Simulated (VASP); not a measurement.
Computed with PBEsol GGA, VASP's PBE PAW potentials (set 64) (plane waves; VASP 6.6.1).

The input files of a VASP run:

File POSCAR:
```
Sb2Se3
1
   12.1580960000     0.0000000000     0.0000000000
    0.0000000000     3.9355340000     0.0000000000
    0.0000000000     0.0000000000    11.5203550000
Sb Se
8 12
Direct
  0.1403200000   0.7500000000   0.0380900000
  0.8596800000   0.2500000000   0.9619100000
  0.3596800000   0.2500000000   0.5380900000
  0.6403200000   0.7500000000   0.4619100000
  0.0338100000   0.2500000000   0.3295900000
  0.9661900000   0.7500000000   0.6704100000
  0.4661900000   0.7500000000   0.8295900000
  0.5338100000   0.2500000000   0.1704100000
  0.9483500000   0.7500000000   0.1275300000
  0.0516500000   0.2500000000   0.8724700000
  0.5516500000   0.2500000000   0.6275300000
  0.4483500000   0.7500000000   0.3724700000
  0.2053300000   0.2500000000   0.1921000000
  0.7946700000   0.7500000000   0.8079000000
  0.2946700000   0.7500000000   0.6921000000
  0.7053300000   0.2500000000   0.3079000000
  0.6273500000   0.7500000000   0.0541000000
  0.3726500000   0.2500000000   0.9459000000
  0.8726500000   0.2500000000   0.5541000000
  0.1273500000   0.7500000000   0.4459000000
```

INCAR:
```
ALGO = Normal
EDIFF = 1E-6
ENCUT = 300
GGA = PS
ISIF = 2
ISMEAR = 0
LASPH = .TRUE.
LCHARG = .FALSE.
LMAXMIX = 4
LREAL = Auto
LWAVE = .FALSE.
NELM = 100
PREC = Accurate
SIGMA = 0.01
SYSTEM = Sb2Se3
```

**KPOINTS**
```
K-points
0
G
 1 3 1
```

POTCAR, in this order: Sb Se (PBE.64 set). Program: vasp_std.

Unless said otherwise, spin-orbit coupling is left out, though it shifts the bands of the heavy elements here.

Task: What does the run give for the energy per atom (σ→0), pressure, largest force, band gap (on the k-mesh)?

Result: 
```
Item                              Result
------------------------  --------------
energy per atom (σ→0)     -4.377 eV/atom
band gap (on the k-mesh)         1.22 eV
pressure                       17.4 kbar
largest force                 0.635 eV/Å
```

OSZICAR:
```
...
DAV:   9    -0.875432578840E+02   -0.13871E-03   -0.16731E-02   328   0.448E-01    0.189E-01
DAV:  10    -0.875434386834E+02   -0.18080E-03   -0.13621E-03   304   0.116E-01    0.748E-02
DAV:  11    -0.875435889322E+02   -0.15025E-03   -0.21862E-04   336   0.516E-02    0.343E-02
DAV:  12    -0.875436541848E+02   -0.65253E-04   -0.87926E-05   304   0.279E-02    0.161E-02
DAV:  13    -0.875436705136E+02   -0.16329E-04   -0.19396E-05   304   0.133E-02    0.753E-03
DAV:  14    -0.875436729700E+02   -0.24564E-05   -0.46264E-06   320   0.564E-03    0.315E-03
DAV:  15    -0.875436738984E+02   -0.92836E-06   -0.12634E-06   224   0.386E-03
   1 F= -.87543674E+02 E0= -.87543674E+02  d E =-.208532E-15
```

The structure is a computed database's Sb2Se3 entry with its cell rescaled, so the forces and pressure aren't those of the entry itself; how it stands against other phases isn't given here. The cell was not relaxed at this level. The k-mesh is coarse (spacing up to 0.55 per Å, 2π included), so the numbers may not be converged in it. The pressure may also hold Pulay stress from the 300 eV cutoff.
